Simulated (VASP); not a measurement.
All values below come from PBE GGA with spin-orbit coupling, VASP's PBE PAW potentials (set 64) (plane waves; VASP 6.6.1).

The input files of a VASP run:

**INCAR**
```
ALGO=Normal
EDIFF=1E-6
ENCUT=400
GGA=PE
GGA_COMPAT=F
ISIF=2
ISMEAR=1
LASPH=T
LCHARG=F
LMAXMIX=6
LREAL=F
LSORBIT=T
LWAVE=F
MAGMOM=0 0 0 0 0 0 0 0 0
NELM=100
PREC=Accurate
SIGMA=0.1
SYSTEM=PtTe2
```

**KPOINTS**
```
Automatic mesh
0
Gamma
8 8 5
0 0 0
```

### POSCAR
```
PtTe2
1
    2.0553000000    -3.5598840000     0.0000000000
    2.0553000000     3.5598840000     0.0000000000
    0.0000000000     0.0000000000     5.3244000000
Te Pt
2 1
Direct
  0.3333330000   0.6666670000   0.2540000000
  0.6666670000   0.3333330000   0.7460000000
  0.0000000000   0.0000000000   0.0000000000
```

POTCAR, in this order: Te Pt (PBE.64 set). Program: vasp_ncl.

Output of the run:

**OSZICAR**
```
       N       E                     dE             d eps       ncg     rms          rms(c)
DAV:   1     0.987999936686E+02    0.98800E+02   -0.78166E+03  2400   0.101E+03
DAV:   2    -0.881967196647E+01   -0.10762E+03   -0.10362E+03  3004   0.201E+02
DAV:   3    -0.143975524815E+02   -0.55779E+01   -0.54632E+01  2904   0.462E+01
DAV:   4    -0.144994015949E+02   -0.10185E+00   -0.10172E+00  2906   0.699E+00
DAV:   5    -0.145012962884E+02   -0.18947E-02   -0.18946E-02  2826   0.938E-01    0.134E+01
DAV:   6    -0.142501206865E+02    0.25118E+00   -0.25488E+00  2484   0.157E+01    0.960E+00
DAV:   7    -0.141193401890E+02    0.13078E+00   -0.55349E-01  2430   0.812E+00    0.452E+00
DAV:   8    -0.141063727535E+02    0.12967E-01   -0.77768E-02  2562   0.176E+00    0.153E+00
DAV:   9    -0.140992955556E+02    0.70772E-02   -0.18164E-02  2532   0.139E+00    0.616E-01
DAV:  10    -0.140993576447E+02   -0.62089E-04   -0.25822E-03  2714   0.351E-01    0.235E-01
DAV:  11    -0.140994104657E+02   -0.52821E-04   -0.25468E-04  2560   0.109E-01    0.763E-02
DAV:  12    -0.140994206873E+02   -0.10222E-04   -0.56142E-05  2752   0.436E-02    0.366E-02
DAV:  13    -0.140994165558E+02    0.41315E-05   -0.36404E-06  2616   0.128E-02    0.114E-02
DAV:  14    -0.140994180459E+02   -0.14901E-05   -0.10406E-06  1842   0.724E-03    0.821E-03
DAV:  15    -0.140994184580E+02   -0.41210E-06   -0.42805E-07  1548   0.473E-03
   1 F= -.14099418E+02 E0= -.14099298E+02  d E =-.361827E-03  mag=     0.0000     0.0000     0.0000
```

OUTCAR:
```
------------------------ aborting loop because EDIFF is reached ----------------------------------------
  FORCE on cell =-STRESS in cart. coord.  units (eV):
  Direction    XX          YY          ZZ          XY          YZ          ZX
  --------------------------------------------------------------------------------------
  Total       -0.3372807     -0.3372807      0.1845804      0.0000000     -0.0000000     -0.0000000
  in kB       -6.9356998     -6.9356997      3.7956356      0.0000000     -0.0000000     -0.0000000
  external PRESSURE =      -3.3585880 kB  Pullay stress =       0.0000000 kB
  volume of cell :       77.91
      direct lattice vectors                 reciprocal lattice vectors
     2.055300000 -3.559884000  0.000000000     0.243273488 -0.140454015  0.000000000
     2.055300000  3.559884000  0.000000000     0.243273488  0.140454015  0.000000000
     0.000000000  0.000000000  5.324400000     0.000000000  0.000000000  0.187814589
  FREE ENERGIE OF THE ION-ELECTRON SYSTEM (eV)
  ---------------------------------------------------
  free  energy   TOTEN  =       -14.0994184580 eV

  energy  without entropy=      -14.0990566306  energy(sigma->0) =      -14.09929785

 Ion:    1  E_soc:     -0.2009259

 Ion:    2  E_soc:     -0.2009259

 Ion:    3  E_soc:     -0.6697732
```
(Selected blocks of OUTCAR.)

The compound is PtTe2 in the 1T layered structure. The cell was not relaxed at this level. The run is one of a series of settings (GGA_COMPAT = .FALSE., LSORBIT = .TRUE., MAGMOM = 0 0 0 0 0 0 0 0 0, program vasp_ncl against the base run), some of them coarse on purpose.
